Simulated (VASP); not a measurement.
OSZICAR of a VASP run on TlBr (CsCl type):

File OSZICAR:
```
       N       E                     dE             d eps       ncg     rms          rms(c)
DAV:   1     0.943605033879E+02    0.94361E+02   -0.99949E+03   584   0.123E+03
DAV:   2    -0.221466307000E+01   -0.96575E+02   -0.93913E+02   710   0.248E+02
DAV:   3    -0.559628593993E+01   -0.33816E+01   -0.33754E+01   614   0.415E+01
DAV:   4    -0.561402022594E+01   -0.17734E-01   -0.17733E-01   668   0.367E+00
DAV:   5    -0.561418884987E+01   -0.16862E-03   -0.16862E-03   638   0.346E-01    0.366E+00
DAV:   6    -0.542762962837E+01    0.18656E+00   -0.32961E-01   596   0.346E+00    0.219E+00
DAV:   7    -0.541023497143E+01    0.17395E-01   -0.11660E-01   578   0.180E+00    0.101E+00
DAV:   8    -0.541092341210E+01   -0.68844E-03   -0.13351E-02   608   0.908E-01    0.133E-01
DAV:   9    -0.541076197818E+01    0.16143E-03   -0.81086E-04   632   0.213E-01    0.538E-02
DAV:  10    -0.541084155723E+01   -0.79579E-04   -0.25504E-04   614   0.993E-02    0.180E-02
DAV:  11    -0.541083886848E+01    0.26888E-05   -0.53631E-05   584   0.574E-02    0.786E-03
DAV:  12    -0.541083899512E+01   -0.12664E-06   -0.53259E-06   620   0.156E-02
   1 F= -.36515787E+01 E0= -.36515787E+01  d E =-.365158E+01
```

Problem. Which electronic solver shows in the log?

Solution. It is blocked Davidson (ALGO = Normal, or the opening steps of other solvers). The INCAR had ALGO = Normal.

Problem. Can the final energy be trusted as converged?

Solution. The run converged. It stopped with EDIFF = 1E-6, NELM = 100, NSW = 40 and EDIFFG = -0.02 after 1 ionic step (PBE GGA, plane waves, VASP's PBE PAW potentials (set 64)).

The compound is TlBr in the CsCl type structure. This run relaxes the cell under an external pressure of 5 GPa (PSTRESS = 50), so F in the last line is the enthalpy E + PV, while the electronic steps list the energy E without the PV term.
